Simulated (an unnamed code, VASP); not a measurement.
# GaPH2 (GaP wire along [111], 24 atoms a period, H-terminated) in two plane-wave programs, part 2 of 2

One calculation is typed for both programs; each brings its own data sets. How far apart do they land? Of the first pair: The structure shown is the start of the unnamed-code relaxation below; VASP solves that cell, so the two are compared at the walk's first step.

VASP 6.6.1 and the unnamed code.

So far: Set-up; the unnamed code: relaxation, PBE.

**3. VASP: single point, PBE, start cell, pair 1**

Level of this step: PBE; plane waves and PAW (Ga_d, P, H) (VASP).

The same cell, functional, mesh and smearing now go to VASP, with its own data sets.

Lines of VASP's logs that name or quote its potential files are left out.

Contents of INCAR:

```
SYSTEM = GaPH2
PREC = Accurate
ENCUT = 400
EDIFF = 1E-06
NELM = 120
ISMEAR = -1
SIGMA = 0.05
LREAL = Auto
ALGO = Normal
GGA = PE
NBANDS = 160
LORBIT = 11
LWAVE = .FALSE.
LCHARG = .FALSE.
ISIF = 2
LASPH = .TRUE.
GGA_COMPAT = .FALSE.
EFERMI = MIDGAP
KPAR = 4
```

Contents of POSCAR:

```
GaPH2
1.0
   15.2240000000      0.0000000000      0.0000000000
    0.0000000000     16.3860000000      0.0000000000
    0.0000000000      0.0000000000      9.5436000000
Ga P H
12 12 24
Direct
    0.3080704808      0.5043213719      0.0000000000
    0.4360315292      0.7102394117      0.0000000000
    0.3080704808      0.6416000244      0.3333333333
    0.4360315292      0.4356820456      0.3333333333
    0.5639925775      0.6416000244      0.3333333333
    0.6919536259      0.4356820456      0.3333333333
    0.3080704808      0.3670427194      0.6666666667
    0.4360315292      0.5729606982      0.6666666667
    0.5639925775      0.3670427194      0.6666666667
    0.6919536259      0.5729606982      0.6666666667
    0.4360315292      0.2984033931      0.0000000000
    0.5639925775      0.5043213719      0.0000000000
    0.3080704808      0.5043213719      0.2500000000
    0.4360315292      0.2984033931      0.2500000000
    0.4360315292      0.7102394117      0.2500000000
    0.5639925775      0.5043213719      0.2500000000
    0.3080704808      0.6416000244      0.5833333333
    0.4360315292      0.4356820456      0.5833333333
    0.5639925775      0.6416000244      0.5833333333
    0.6919536259      0.4356820456      0.5833333333
    0.3080704808      0.3670427194      0.9166666667
    0.4360315292      0.5729606982      0.9166666667
    0.5639925775      0.3670427194      0.9166666667
    0.6919536259      0.5729606982      0.9166666667
    0.2233315817      0.6870546808      0.2781479735
    0.6487314766      0.6870546808      0.2781479735
    0.6919536259      0.3447728549      0.2781479735
    0.7766925250      0.4811367021      0.2781479735
    0.2313763794      0.4631821067      0.2999462467
    0.3593374934      0.2572641279      0.2999462467
    0.4360315292      0.7925179421      0.2999462467
    0.5127255649      0.2572641279      0.2999462467
    0.2233315817      0.4124973148      0.6114813068
    0.3080704808      0.2761335286      0.6114813068
    0.5639925775      0.2761335286      0.6114813068
    0.7766925250      0.6184153546      0.6114813068
    0.2313763794      0.6004607592      0.6332795800
    0.3080704808      0.7238786159      0.6332795800
    0.5639925775      0.7238786159      0.6332795800
    0.7686476616      0.3945427804      0.6332795800
    0.2233315817      0.5497760283      0.9448146402
    0.3512926301      0.7556940071      0.9448146402
    0.4360315292      0.2074942024      0.9448146402
    0.5207703626      0.7556940071      0.9448146402
    0.2313763794      0.3259034542      0.9666129134
    0.6406866132      0.3259034542      0.9666129134
    0.6919536259      0.6552392896      0.9666129134
    0.7686476616      0.5318214329      0.9666129134
```

Contents of KPOINTS:

```
Automatic mesh
0
Gamma
1 1 9
0 0 0
```

Potentials, in the order of the species: Ga_d, P and H (PBE family, release 64).

The run is started by

```console
mpirun -np 8 vasp_std
```

Numbers of over 12 decimals in the logs are rounded to 6 here.

What it wrote:

```text
[banner, memory and clock lines left out]
running    8 mpi-ranks, on    1 nodes
[...]
|                                                                             |
|           W    W    AA    RRRRR   N    N  II  N    N   GGGG   !!!           |
|           W    W   A  A   R    R  NN   N  II  NN   N  G    G  !!!           |
|           W    W  A    A  R    R  N N  N  II  N N  N  G       !!!           |
|           W WW W  AAAAAA  RRRRR   N  N N  II  N  N N  G  GGG   !            |
|           WW  WW  A    A  R   R   N   NN  II  N   NN  G    G                |
|           W    W  A    A  R    R  N    N  II  N    N   GGGG   !!!           |
|                                                                             |
|     For optimal performance we recommend to set                             |
|       NCORE = 2 up to number-of-cores-per-socket                            |
|     NCORE specifies how many cores store one orbital (NPAR=cpu/NCORE).      |
|     This setting can greatly improve the performance of VASP for DFT.       |
|     The default, NCORE=1 might be grossly inefficient on modern             |
|     multi-core architectures or massively parallel machines. Do your        |
|     Unfortunately you need to use the default for GW and RPA                |
|     calculations (for HF NCORE is supported but not extensively tested      |
|     yet).                                                                   |
|                                                                             |

 LDA part: xc-table for (Slater+PW92), standard interpolation
 POSCAR, INCAR and KPOINTS ok, starting setup
[...]
entering main loop
       N       E                     dE             d eps       ncg     rms          rms(c)
DAV:   1     0.153530061698E+04    0.15353E+04   -0.85053E+04  1928   0.107E+03
DAV:   2     0.224297771924E+02   -0.15129E+04   -0.14484E+04  2208   0.277E+02
DAV:   3    -0.177805808320E+03   -0.20024E+03   -0.19873E+03  2040   0.110E+02
DAV:   4    -0.193218309608E+03   -0.15413E+02   -0.15376E+02  2224   0.321E+01
[...]
DAV:  24    -0.184050930722E+03   -0.25737E-05   -0.15119E-07  1400   0.197E-03    0.680E-04
DAV:  25    -0.184050933461E+03   -0.27381E-05   -0.43267E-07  1224   0.150E-03    0.383E-04
DAV:  26    -0.184050933613E+03   -0.15266E-06   -0.11810E-07  1400   0.131E-03
   1 F= -.18405093E+03 E0= -.18405093E+03  d E =-.702669E-14
```

Hardware: 8 MPI ranks of Intel Xeon 6975P-C (Granite Rapids), shared host.

OUTCAR, selected parts (step 3):

```text
  Total       -6.7777646     -6.7125091     -0.7481892      0.0015495     -0.0060035      0.0005866
  in kB       -4.5612419     -4.5173268     -0.5035100      0.0010427     -0.0040402      0.0003947
  external PRESSURE =      -3.1940262 kB  Pullay stress =       0.0000000 kB

 POSITION                                       TOTAL-FORCE (eV/Angst)
 -----------------------------------------------------------------------------------
      4.69006      8.26381      0.00000        -0.535839      0.106703     -0.349246
      6.63814     11.63798      0.00000        -0.071907      0.712208     -0.482696
      4.69006     10.51326      3.18120        -0.584694      0.597594     -0.403005
      6.63814      7.13909      3.18120         0.098385      0.224813      0.341611
      8.58622     10.51326      3.18120         0.357716      0.416622     -0.353866
     10.53430      7.13909      3.18120         0.646722     -0.289078     -0.482382
      4.69006      6.01436      6.36240        -0.575267     -0.413318     -0.481112
      6.63814      9.38853      6.36240         0.141518     -0.194773      0.342642
      8.58622      6.01436      6.36240         0.178521     -0.516892     -0.350434
     10.53430      9.38853      6.36240         0.805636      0.205250     -0.398934
      6.63814      4.88964      0.00000        -0.225039     -0.800644     -0.400582
      8.58622      8.26381      0.00000        -0.240506     -0.023044      0.342394
      4.69006      8.26381      2.38590         0.477932     -0.054346      0.095213
      6.63814      4.88964      2.38590         0.042070      0.416121     -0.206034
[...]
-----------------------------------------------------------------------------------
    total drift:                               -0.001786     -0.001412      0.001457

  FREE ENERGIE OF THE ION-ELECTRON SYSTEM (eV)
  ---------------------------------------------------
  free  energy   TOTEN  =      -184.0509336132 eV

  energy  without entropy=     -184.0509336132  energy(sigma->0) =     -184.05093361

[... 3 further parts left out ...]
[key lines of the parts left out:]
E-fermi :  -1.9341
```

**4. Side by side**

Known differences besides the potentials themselves: the cutoff is 420 eV in the unnamed code and 400 eV in VASP (PREC = Accurate, projectors in real space). Total energies have different zeros and are not compared.

Forces on 9 of the 48 atoms, those with the largest forces and the largest differences (eV/Å; atoms numbered as in POSCAR):

| atom | unnamed code x, y, z | VASP x, y, z |
| --- | --- | --- |
| Ga2 | -0.071, 0.693, -0.466 | -0.072, 0.712, -0.483 |
| Ga3 | -0.568, 0.586, -0.389 | -0.585, 0.598, -0.403 |
| Ga6 | 0.629, -0.281, -0.464 | 0.647, -0.289, -0.482 |
| Ga7 | -0.558, -0.404, -0.465 | -0.575, -0.413, -0.481 |
| Ga10 | 0.787, 0.200, -0.388 | 0.806, 0.205, -0.399 |
| Ga11 | -0.221, -0.781, -0.389 | -0.225, -0.801, -0.401 |
| P14 | 0.041, 0.436, -0.223 | 0.042, 0.416, -0.206 |
| P15 | 0.028, -0.698, 0.204 | 0.029, -0.682, 0.217 |
| P24 | -0.397, -0.182, -0.223 | -0.380, -0.172, -0.205 |

The forces differ by 11 meV/Å r.m.s., which is 3.7 % of the r.m.s. force of 0.293 eV/Å (both taken over all components).

**5. The unnamed code: relaxation, PBE**

This run makes the geometry at which the two programs are then compared.

The structure compared here is the end of the unnamed-code relaxation.

This is the run of step 2 again, met here at its other cell.

**6. VASP: single point, PBE, cell relaxed in part, pair 2**

The same cell, functional, mesh and smearing now go to VASP, with its own data sets.

Edit INCAR of step 3 so:

```diff
@@ -2,3 +2,3 @@
 PREC = Accurate
-ENCUT = 400
+ENCUT = 500
 EDIFF = 1E-06
```

Contents of POSCAR:

```
GaPH2
1.0
   15.2240000000      0.0000000000      0.0000000000
    0.0000000000     16.3860000000      0.0000000000
    0.0000000000      0.0000000000      9.5394586269
Ga P H
12 12 24
Direct
    0.3026490024      0.5053820852      0.9960899938
    0.4365561397      0.7175570123      0.9911921653
    0.3019327581      0.6465417229      0.3255090333
    0.4398781401      0.4428570947      0.3450110012
    0.5677195465      0.6454440116      0.3294158323
    0.6984491865      0.4315686754      0.3245456442
    0.3010421464      0.3637581056      0.6579046348
    0.4406996131      0.5663010688      0.6783539896
    0.5656897561      0.3621566023      0.6627261055
    0.6995608889      0.5754655751      0.6588639261
    0.4345987524      0.2910227581      0.9922086644
    0.5554136315      0.5038956373      0.0116755620
    0.3142875750      0.5087273403      0.2477942320
    0.4369751136      0.3080071983      0.2439606430
    0.4348680108      0.7043326573      0.2440356916
    0.5676447328      0.5060688637      0.2578668846
    0.3165088877      0.6361132207      0.5772742654
    0.4358006803      0.4318820092      0.5911969115
    0.5649213658      0.6343828189      0.5811255792
    0.6870265189      0.4395971976      0.5773821941
    0.3142086088      0.3690146657      0.9107498427
    0.4325648291      0.5750318771      0.9245412480
    0.5568153220      0.3698997859      0.9144386066
    0.6825753926      0.5689451871      0.9106248255
    0.2150282495      0.6906976629      0.2842306945
    0.6506995221      0.6940779299      0.2801302985
    0.6844476587      0.3400774614      0.2805908533
    0.7801228657      0.4820531275      0.2747683228
    0.2398255543      0.4674376033      0.3037766869
    0.3665300372      0.2637074799      0.3052805518
    0.4341437566      0.7855407900      0.2974596403
    0.5080635114      0.2628881647      0.3013350066
    0.2226544437      0.4206304798      0.6139193659
    0.3074013913      0.2727864052      0.6082239596
    0.5695525590      0.2710685843      0.6134134628
    0.7841697078      0.6233289541      0.6175835870
    0.2388627319      0.6015269482      0.6345829528
    0.3104994210      0.7149413304      0.6386119645
    0.5636645151      0.7149434967      0.6370925966
    0.7630882086      0.3995785067      0.6308066275
    0.2157796729      0.5477269468      0.9466910013
    0.3485910855      0.7579154709      0.9415105436
    0.4369268912      0.1989947241      0.9510337778
    0.5288203783      0.7520038150      0.9471490474
    0.2389063613      0.3277830949      0.9641952778
    0.6325449641      0.3306258516      0.9703681655
    0.6890966507      0.6487211731      0.9679169274
    0.7590829308      0.5344178686      0.9719718514
```

KPOINTS is that of step 3.

The run is started by

```console
mpirun -np 8 vasp_std
```

What it wrote:

```text
[banner, memory and clock lines left out]
running    8 mpi-ranks, on    1 nodes
[...]
[... a notice as in an earlier step ...]

 LDA part: xc-table for (Slater+PW92), standard interpolation
 POSCAR, INCAR and KPOINTS ok, starting setup
[...]
entering main loop
       N       E                     dE             d eps       ncg     rms          rms(c)
DAV:   1     0.164848825219E+04    0.16485E+04   -0.93470E+04  1928   0.125E+03
DAV:   2     0.425169936508E+02   -0.16060E+04   -0.15353E+04  2200   0.296E+02
DAV:   3    -0.176144367503E+03   -0.21866E+03   -0.21684E+03  2032   0.119E+02
DAV:   4    -0.194205301251E+03   -0.18061E+02   -0.18016E+02  2176   0.353E+01
[...]
DAV:  25    -0.185178861617E+03   -0.15867E-05   -0.19988E-07  1400   0.230E-03    0.310E-04
DAV:  26    -0.185178863093E+03   -0.14765E-05   -0.27891E-07  1160   0.197E-03    0.344E-04
DAV:  27    -0.185178863248E+03   -0.15452E-06   -0.92585E-08  1400   0.188E-03
   1 F= -.18517886E+03 E0= -.18517886E+03  d E =-.135723E-13
```

OUTCAR, selected parts (step 6):

```text
  Total       -0.8969153     -0.8529346     -0.6486294      0.0062790     -0.0044027     -0.0005315
  in kB       -0.6038604     -0.5742498     -0.4366986      0.0042274     -0.0029641     -0.0003578
  external PRESSURE =      -0.5382696 kB  Pullay stress =       0.0000000 kB

 POSITION                                       TOTAL-FORCE (eV/Angst)
 -----------------------------------------------------------------------------------
      4.60753      8.28119      9.50216        -0.024134      0.004443     -0.017203
      6.64613     11.75789      9.45544         0.003823      0.033040     -0.013581
      4.59662     10.59423      3.10518        -0.013017      0.018493     -0.007517
      6.69670      7.25666      3.29122         0.002161     -0.006339     -0.002388
      8.64296     10.57625      3.14245         0.016092      0.020178     -0.019629
     10.63319      7.07168      3.09599         0.028164     -0.017595     -0.015177
      4.58307      5.96054      6.27605        -0.030701     -0.014754     -0.016918
      6.70921      9.27941      6.47113        -0.004861      0.001736     -0.001200
      8.61206      5.93430      6.32205         0.007250     -0.025771     -0.018755
     10.65011      9.42958      6.28521         0.026219      0.002572     -0.009625
      6.61633      4.76870      9.46513        -0.010080     -0.020811     -0.006991
      8.45562      8.25683      0.11138         0.002663      0.005833     -0.000695
      4.78471      8.33601      2.36382        -0.023583     -0.019558      0.015900
      6.65251      5.04701      2.32725         0.008177     -0.032213      0.025080
[...]
-----------------------------------------------------------------------------------
    total drift:                                0.001603     -0.000589      0.002115

  FREE ENERGIE OF THE ION-ELECTRON SYSTEM (eV)
  ---------------------------------------------------
  free  energy   TOTEN  =      -185.1788632477 eV

  energy  without entropy=     -185.1788632477  energy(sigma->0) =     -185.17886325

[... 1 part as in an earlier step ...]

[... 2 further parts left out ...]
[key lines of the parts left out:]
E-fermi :  -1.8594
```

**7. Differences**

What differs besides the data sets and the points named for the pairs above, as far as they apply: the cutoff is 420 eV in the unnamed code and 500 eV in VASP (PREC = Accurate, projectors in real space); the unnamed code's pressure holds a Pulay correction, VASP's none. Total energies have different zeros and are not compared.

Both answers:

```
              quantity  unnamed  VASP  difference
        pressure (GPa)    0.00  -0.05       +0.05
gap on the k mesh (eV)   3.380  3.381      -0.001
```

The largest component of a force difference here is 36 meV/Å. A gap on the mesh is an upper bound, since the band edges may lie between its points.

**8. Outcome**

| Property | Result |
| --- | --- |
| r.m.s. force difference (single point, PBE, start cell, pair 1) | 3.7 % of the r.m.s. force |
| r.m.s. force difference (single point, PBE, cell relaxed in part, pair 2) | 16 meV/Å |

What this shows: The r.m.s. force difference is 16 meV/Å (single point, PBE, cell relaxed in part, pair 2), beyond the 12 meV/Å picked in this series as the mark of a large difference. What causes the difference of the single point, PBE, cell relaxed in part, pair 2 pair stays open here. How closely two codes agree says nothing of how well the functional describes the real material.

[Lines on the potential files, build, host, timing and source positions are cut from VASP's logs without a mark.]

[Logs are printed without paths, hosts, clocks, repeated set-up lines and the standing remarks that a program may print on its own settings, such as how far it seeks lower states.]

[Hosts, paths, dates, database ids (printed as entryN), source tags and the programs' standing remarks are cut or masked in the printed files.]

[VASP runs that did not converge can be left out without a line of their own.]
